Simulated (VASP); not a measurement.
Here is a VASP 6.6.1 calculation.

INCAR

```
SYSTEM = Li
PREC = Accurate
ENCUT = 520
EDIFF = 1E-7
ISMEAR = -1
SIGMA = 0.08
LREAL = .False.
LASPH = .True.
NELM = 80
ALGO = Normal
ISIF = 2
LWAVE = .False.
LCHARG = .True.
GGA = CA
LELF = .True.
LVHAR = .True.
NBANDS = 8
```

The input KPOINTS:

```
regular mesh
0
Gamma
  16 16 16
  0 0 0
```

POSCAR

```
Li
1.0
   -1.5866890478      1.5866890478      1.5866890478
    1.5866890478     -1.5866890478      1.5866890478
    1.5866890478      1.5866890478     -1.5866890478
Li
1
Direct
    0.0000000000      0.0000000000      0.0000000000
```

Potentials or basis: VASP PAW LDA potentials, release 64 (Li_sv).

Launch:

```bash
$ cat potpaw_LDA.64/Li_sv/POTCAR > POTCAR
$ mpirun -np 1 vasp_std > vasp.out
```

**Question.** Predict the band gap on the k mesh.

**Answer.** None (metal or under the smearing width).

Cost: the LDA single point behind this needed 31 s of wall time on one MPI rank of AMD EPYC 7R13. The host was shared with other jobs, which can slow a run.
